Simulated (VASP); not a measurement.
# Cu32O15 (a cell with a defect) in VASP: single point with PBEsol

Aim: the single point of Cu32O15 (a cell with a defect) with PBEsol.

All numbers are computed with VASP 6.6.1; they aren't measurements. Logs are shortened: lines on timing, memory, paths and dates and some standing lists are left out, and cuts for length are marked.

### 1 The cell of the first run

The cell holds a defect, 47 atoms: a = 8.445 Å, b = 8.445 Å, c = 8.445 Å, α = 90.00°, β = 90.00°, γ = 90.00°.

### 2 Single point, PBEsol

File INCAR:

```
  PREC = Accurate
  ENCUT = 520
  EDIFF = 1E-6
  ISMEAR = -1
  SIGMA = 0.05
  LREAL = Auto
  LASPH = T
  NELM = 120
  ALGO = Normal
  ISIF = 2
  LWAVE = F
  LCHARG = F
  GGA = PS
  NELECT = 440.0
  ISYM = 0
  NBANDS = 250
  GGA_COMPAT = F
```

File KPOINTS:

```
Automatic mesh
0
Gamma
  1 1 1
  0.25 0.25 0.25
```

File POSCAR:

```
Cu32O15
1.0
    8.4447390000      0.0000000000      0.0000000000
    0.0000000000      8.4447390000      0.0000000000
    0.0000000000      0.0000000000      8.4447390000
Cu O
32 15
Direct
    0.1232890000      0.1242220000      0.1239080000
    0.1298990000      0.1306690000      0.6182190000
    0.1300200000      0.6179660000      0.1311830000
    0.1288500000      0.6219780000      0.6223330000
    0.6171820000      0.1304870000      0.1311390000
    0.6211530000      0.1292990000      0.6220120000
    0.6216250000      0.6220290000      0.1294680000
    0.6050940000      0.6055890000      0.6061940000
    0.3753280000      0.3760700000      0.1282260000
    0.3980490000      0.3984610000      0.6061970000
    0.3772610000      0.8687380000      0.1311660000
    0.3754170000      0.8697810000      0.6218480000
    0.8681040000      0.3780590000      0.1313930000
    0.8692440000      0.3762320000      0.6223130000
    0.8736560000      0.8741010000      0.1239120000
    0.8692130000      0.8701970000      0.6209810000
    0.3753510000      0.1280830000      0.3762060000
    0.3770730000      0.1311030000      0.8692320000
    0.3979840000      0.6056890000      0.3991390000
    0.3757610000      0.6221910000      0.8705520000
    0.8677690000      0.1305940000      0.3782180000
    0.8734470000      0.1240510000      0.8741900000
    0.8692380000      0.6218430000      0.3764940000
    0.8692270000      0.6206520000      0.8705510000
    0.1273070000      0.3763060000      0.3763910000
    0.1298680000      0.3776880000      0.8691830000
    0.1303180000      0.8688240000      0.3782130000
    0.1230890000      0.8742760000      0.8741750000
    0.6052270000      0.3986750000      0.3990670000
    0.6211670000      0.3764100000      0.8699630000
    0.6216580000      0.8702890000      0.3763840000
    0.6199510000      0.8700340000      0.8704670000
    0.9983970000      0.9992910000      0.9991330000
    0.9989540000      0.9996410000      0.4982590000
    0.9990060000      0.4981030000      0.0001480000
    0.9988170000      0.4992630000      0.4996280000
    0.4972360000      0.9997450000      0.9999410000
    0.4983520000      0.9994200000      0.4992090000
    0.4985720000      0.4991250000      0.9998930000
    0.2481030000      0.2490790000      0.2492170000
    0.2611920000      0.2620860000      0.7357530000
    0.2615190000      0.7354160000      0.2624890000
    0.2486560000      0.7498390000      0.7502320000
    0.7347020000      0.2620060000      0.2623340000
    0.7489090000      0.2491470000      0.7499530000
    0.7493850000      0.7499360000      0.2493830000
    0.7384500000      0.7391780000      0.7395000000
```

Potentials or basis: VASP PAW PBE potentials, release 64 (Cu, O).

On the command line:

```bash
> cat potpaw_PBE.64/Cu/POTCAR potpaw_PBE.64/O/POTCAR > POTCAR
> mpirun -np 1 vasp_std > vasp.out
```

OUTCAR:

```text
PREC = Accurate
   ENCUT = 520
   EDIFF = 1E-6
   ISMEAR = -1
   LREAL = Auto
   LASPH = T
   NELM = 120
   ISIF = 2
   GGA = PS
   NELECT = 440.0
   ISYM = 0

 ion  position               nearest neighbor table
   1  0.123  0.124  0.124-  33 1.83  40 1.83
   2  0.130  0.131  0.618-  41 1.86  34 1.86
   3  0.130  0.618  0.131-  42 1.86  35 1.86
   4  0.129  0.622  0.622-  36 1.83  43 1.83
   5  0.617  0.130  0.131-  44 1.86  37 1.86
   6  0.621  0.129  0.622-  38 1.83  45 1.83
   7  0.622  0.622  0.129-  39 1.83  46 1.83
   8  0.605  0.606  0.606-  47 1.95  29 2.47  19 2.47  10 2.47
   9  0.375  0.376  0.128-  39 1.83  40 1.83
  10  0.398  0.398  0.606-  41 1.96   8 2.47  19 2.47  29 2.47
  11  0.377  0.869  0.131-  42 1.86  37 1.87
  12  0.375  0.870  0.622-  43 1.83  38 1.83
  13  0.868  0.378  0.131-  44 1.86  35 1.86
  14  0.869  0.376  0.622-  45 1.83  36 1.83
  15  0.874  0.874  0.124-  46 1.82  33 1.83
  16  0.869  0.870  0.621-  47 1.86  34 1.86
  17  0.375  0.128  0.376-  38 1.83  40 1.83
[... 16 lines left out ...]
  34  0.999  1.000  0.498-  16 1.86   2 1.86  21 1.86  27 1.87
  35  0.999  0.498  0.000-  24 1.86   3 1.86  13 1.86  26 1.87
  36  0.999  0.499  0.500-  25 1.83  14 1.83  23 1.83   4 1.83
  37  0.497  1.000  1.000-  32 1.86   5 1.86  11 1.87  18 1.87
  38  0.498  0.999  0.499-  17 1.83  12 1.83  31 1.83   6 1.83
  39  0.499  0.499  1.000-   9 1.83  20 1.83  30 1.83   7 1.83
  40  0.248  0.249  0.249-   1 1.83  25 1.83   9 1.83  17 1.83
  41  0.261  0.262  0.736-   2 1.86  18 1.86  26 1.86  10 1.96
  42  0.262  0.735  0.262-   3 1.86  27 1.86  11 1.86  19 1.96
  43  0.249  0.750  0.750-  28 1.82  20 1.83  12 1.83   4 1.83
  44  0.735  0.262  0.262-   5 1.86  21 1.86  13 1.86  29 1.96
  45  0.749  0.249  0.750-  22 1.82  30 1.83  14 1.83   6 1.83
  46  0.749  0.750  0.249-  15 1.82  31 1.83  23 1.83   7 1.83
  47  0.738  0.739  0.739-  16 1.86  32 1.86  24 1.86   8 1.95

IMPORTANT INFORMATION: All symmetrisations will be switched off!
NOSYMM: (Re-)initialisation of all symmetry stuff for point group C_1.

----------------------------------------------------------------------------------------

                                     Primitive cell

  volume of cell :     602.2249

  direct lattice vectors                    reciprocal lattice vectors
     8.444739000  0.000000000  0.000000000     0.118416922  0.000000000  0.000000000
     0.000000000  8.444739000  0.000000000     0.000000000  0.118416922  0.000000000
     0.000000000  0.000000000  8.444739000     0.000000000  0.000000000  0.118416922

  length of vectors
     8.444739000  8.444739000  8.444739000     0.118416922  0.118416922  0.118416922

  position of ions in fractional coordinates (direct lattice)
[... 156 lines left out ...]
   POTIM  = 0.5000    time-step for ionic-motion
   TEBEG  =    0.0;   TEEND  =   0.0 temperature during run
   PSTRESS=    0.0 pullay stress
   NELECT =     440.0000    total number of electrons
   NUPDOWN=      -1.0000    fix difference up-down
   EMIN   =  10.00;   EMAX   =-10.00  energy-range for DOS
   EFERMI =   0.00;   METHOD = LEGACY
   ISMEAR =    -1;   SIGMA  =   0.05  broadening in eV -4-tet -1-fermi 0-gaus
   EFERMI_NEDOS =   21; number of points for ismear=-14 and -15
   IALGO  =     38    algorithm
   IMIX   =      4    mixing-type and parameters
     AMIX     =   0.40;   BMIX     =  1.00
     AMIX_MAG =   1.60;   BMIX_MAG =  1.00
  volume/ion in A,a.u.               =      12.81        86.47
  Fermi-wavevector in a.u.,A,eV,Ry     =   1.474482  2.786367 29.580390  2.174097
  Thomas-Fermi vector in A             =   2.589248
   LORBIT       =      0    0 simple, 1 ext, 2 COOP (PROOUT), +10 PAW based schemes
   GGA     = PS    functional components
   LHFCALC =     F    Hartree Fock is set to
   AEXX    =    0.0000 exact exchange contribution
   IVDW    =     0    specifies the selected vdW correction
   LEPSILON=     F    determine dielectric tensor
   LRPA    =     F    only Hartree local field effects (RPA)
 non-spin polarized calculation
  energy-cutoff  :      520.00
  volume of cell :      602.22
 maximum number of plane-waves:     16206
 NGX is ok and might be reduce to    64
   NGX = 31   NGY = 31   NGZ = 31

 number of electron     439.9999943 magnetization

 Free energy of the ion-electron system (eV)
  ---------------------------------------------------
  ext. energy  EPLUGINS =         0.00000000
  ---------------------------------------------------
  free energy    TOTEN  =      -241.56924076 eV

  energy without entropy =     -241.45209404  energy(sigma->0) =     -241.51066740

 E-fermi :   4.3623     XC(G=0): -11.3195

 val. band max:        4.2175139741   @ k =   0.2500  -0.2500   0.2500
 cond. band min:       4.4443134319   @ k =  -0.2500   0.2500   0.2500
 fundamental gap:      0.2267994578
 Fermi energy:         4.3622784858

 k-point     1 :       0.2500    0.2500    0.2500
  band No.  band energies     occupation
      1     -15.4658      2.00000
      2     -15.3188      2.00000
      3     -15.3181      2.00000
      4     -15.3167      2.00000
      5     -15.0848      2.00000
      6     -15.0833      2.00000
[... 929 lines left out ...]
    231       7.0803      0.00000
    232       7.1706      0.00000
 [bands above 232 left out]

------------------------ aborting loop because EDIFF is reached ----------------------------------------

  FORCE on cell =-STRESS in cart. coord.  units (eV):
  Direction    XX          YY          ZZ          XY          YZ          ZX
  --------------------------------------------------------------------------------------
  -------------------------------------------------------------------------------------
  Total      -33.2081718    -33.1947958    -33.1917395     -0.0851232     -0.0715958     -0.0777672
  in kB      -88.3480270    -88.3124411    -88.3043101     -0.2264644     -0.1904757     -0.2068942
  external PRESSURE =     -88.3215927 kB  Pullay stress =       0.0000000 kB

 VOLUME and BASIS-vectors are now :
 -----------------------------------------------------------------------------
  energy-cutoff  :      520.00
  volume of cell :      602.22
      direct lattice vectors                 reciprocal lattice vectors
     8.444739000  0.000000000  0.000000000     0.118416922  0.000000000  0.000000000
     0.000000000  8.444739000  0.000000000     0.000000000  0.118416922  0.000000000
     0.000000000  0.000000000  8.444739000     0.000000000  0.000000000  0.118416922

 POSITION                                       TOTAL-FORCE (eV/Angst)
 -----------------------------------------------------------------------------------
      1.04114      1.04902      1.04637         0.035728      0.034428      0.037928
      1.09696      1.10347      5.22070        -0.008169     -0.007697      0.016388
      1.09798      5.21856      1.10781        -0.005753      0.017395     -0.008359
      1.08810      5.25244      5.25544        -0.001708      0.003495      0.004566
      5.21194      1.10193      1.10743         0.018317     -0.003290     -0.009340
      5.24547      1.09190      5.25273         0.001789     -0.001007      0.003321
[... 39 lines left out ...]
      6.32836      6.33301      2.10597        -0.017196     -0.016801     -0.021771
      6.23602      6.24217      6.24488        -0.019633     -0.019393     -0.017453
 -----------------------------------------------------------------------------------
    total drift:                               -0.039258     -0.020558     -0.018002

  FREE ENERGIE OF THE ION-ELECTRON SYSTEM (eV)
  ---------------------------------------------------
  free  energy   TOTEN  =      -241.5692407594 eV

  energy  without entropy=     -241.4520940351  energy(sigma->0) =     -241.51066740
```

OSZICAR:

```text
N       E                     dE             d eps       ncg     rms          rms(c)
DAV:   1     0.603711413998E+04    0.60371E+04   -0.17914E+05  2000   0.279E+03
DAV:   2     0.146696016369E+04   -0.45702E+04   -0.44422E+04  2000   0.721E+02
[... 16 lines left out ...]
DAV:  19    -0.241569249764E+03    0.11837E-04   -0.78148E-04  2920   0.285E-01    0.384E-02
DAV:  20    -0.241569294825E+03   -0.45061E-04   -0.36284E-04  2912   0.163E-01    0.572E-02
DAV:  21    -0.241569260874E+03    0.33952E-04   -0.13712E-04  2640   0.125E-01    0.380E-02
DAV:  22    -0.241569245828E+03    0.15045E-04   -0.55553E-05  2856   0.713E-02    0.210E-02
DAV:  23    -0.241569240781E+03    0.50471E-05   -0.39833E-05  2392   0.435E-02    0.713E-03
DAV:  24    -0.241569241203E+03   -0.42149E-06   -0.10307E-05  2136   0.239E-02    0.558E-03
DAV:  25    -0.241569240759E+03    0.44352E-06   -0.15352E-06  1048   0.135E-02
   1 F= -.24156924E+03 E0= -.24151067E+03  d E =-.117147E+00
```

Run time: 64 min. Hardware: 1 thread of Intel Xeon 8259CL, shared host; peak memory 0.81 GiB.

Results:

- Free energy: -241.5692 eV
- Largest force: 0.085 eV/Å

Forces in eV/Å, atoms in the order of the input:
```
Cu   0.036  0.034  0.038
Cu  -0.008 -0.008  0.016
Cu  -0.006  0.017 -0.008
Cu  -0.002  0.003  0.005
Cu   0.018 -0.003 -0.009
Cu   0.002 -0.001  0.003
Cu   0.000  0.002  0.000
Cu  -0.049 -0.049 -0.050
Cu  -0.020 -0.022  0.019
Cu  -0.012 -0.010 -0.010
Cu   0.002 -0.006 -0.013
Cu   0.020  0.003  0.002
Cu  -0.005  0.000 -0.015
Cu   0.006  0.022 -0.008
Cu   0.007  0.010  0.000
Cu   0.008  0.002 -0.001
Cu  -0.023  0.016 -0.022
Cu   0.004 -0.018 -0.006
Cu  -0.012 -0.008 -0.013
Cu   0.015 -0.005  0.001
Cu   0.000 -0.010  0.002
Cu   0.006 -0.002  0.007
Cu   0.007 -0.003  0.020
Cu   0.008  0.002  0.004
Cu   0.015 -0.023 -0.021
Cu  -0.010  0.007 -0.005
Cu  -0.015 -0.005  0.005
Cu   0.006  0.003  0.006
Cu  -0.011 -0.015 -0.015
Cu  -0.008  0.018  0.008
Cu  -0.008  0.001  0.016
Cu  -0.001  0.006  0.004
O   -0.012 -0.011 -0.008
O    0.008  0.008 -0.022
O    0.004 -0.022  0.009
O   -0.004  0.029  0.032
O   -0.018  0.008  0.009
O    0.031  0.003  0.032
O    0.033  0.035  0.002
O   -0.021 -0.021 -0.022
O    0.047  0.046 -0.008
O    0.048 -0.007  0.041
O   -0.025 -0.014 -0.014
O   -0.009  0.045  0.046
O   -0.016 -0.022 -0.016
O   -0.017 -0.017 -0.022
O   -0.020 -0.019 -0.017
```

Levels at points of the mesh, in eV from the Fermi level:
| k point | band 216 | band 217 | band 218 | band 219 | band 220 | band 221 | band 222 | band 223 | band 224 | band 225 |
| --- | --- | --- | --- | --- | --- | --- | --- | --- | --- | --- |
| (0.25, 0.25, 0.25) | -0.23 | -0.21 | -0.20 | -0.15 | -0.15 | 0.08 | 1.28 | 1.61 | 1.62 | 1.93 |

Caveat: the cell carries a net charge on a neutralising background, which shifts energy and pressure; the cell is charged against a uniform background, so pressure and absolute levels hang on convention; the PAW data sets were made with another functional, which shifts forces and pressure a little.
